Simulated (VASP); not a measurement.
OSZICAR of a VASP run on BN (space group P6_3mc):

OSZICAR:
```
       N       E                     dE             d eps       ncg     rms          rms(c)
DAV:   1     0.500373139661E+02    0.50037E+02   -0.85959E+03   864   0.125E+03
DAV:   2    -0.343830812260E+02   -0.84420E+02   -0.79075E+02  1232   0.271E+02
DAV:   3    -0.367313681631E+02   -0.23483E+01   -0.23421E+01  1144   0.456E+01
DAV:   4    -0.367445211544E+02   -0.13153E-01   -0.13148E-01  1052   0.355E+00
DAV:   5    -0.367446870597E+02   -0.16591E-03   -0.16583E-03  1120   0.374E-01    0.942E+00
DAV:   6    -0.349982100250E+02    0.17465E+01   -0.47865E+00  1072   0.179E+01    0.453E+00
DAV:   7    -0.348622292784E+02    0.13598E+00   -0.22215E-01  1044   0.457E+00    0.271E+00
DAV:   8    -0.348333446377E+02    0.28885E-01   -0.71815E-02   968   0.251E+00    0.221E-01
DAV:   9    -0.348325661277E+02    0.77851E-03   -0.20615E-03  1108   0.466E-01    0.121E-01
DAV:  10    -0.348328046415E+02   -0.23851E-03   -0.39437E-04  1028   0.196E-01    0.261E-02
DAV:  11    -0.348328101253E+02   -0.54838E-05   -0.67164E-05  1104   0.706E-02    0.135E-02
DAV:  12    -0.348328111978E+02   -0.10725E-05   -0.93961E-06  1092   0.301E-02    0.217E-03
DAV:  13    -0.348328113414E+02   -0.14361E-06   -0.23041E-07   608   0.544E-03
   1 F= -.34832811E+02 E0= -.34832811E+02  d E =-.348328E+02
```

**Question.** Which electronic solver shows in the log?

**Answer.** It is blocked Davidson (ALGO = Normal, or the opening steps of other solvers). The INCAR had ALGO = Normal.

**Question.** Can the final energy be trusted as converged?

**Answer.** The run converged. It stopped with EDIFF = 1E-6, NELM = 100, NSW = 60 and EDIFFG = -0.02 after 1 ionic step (PBE GGA, plane waves, VASP's PBE PAW potentials (set 64)).

The structure comes from a computed database's BN entry (P6_3mc); how it stands against other phases isn't given here. Cell and atoms were free to relax in this run (IBRION = 2, ISIF = 3), and the starting structure already met the force criterion. The start is the result of an earlier pass.
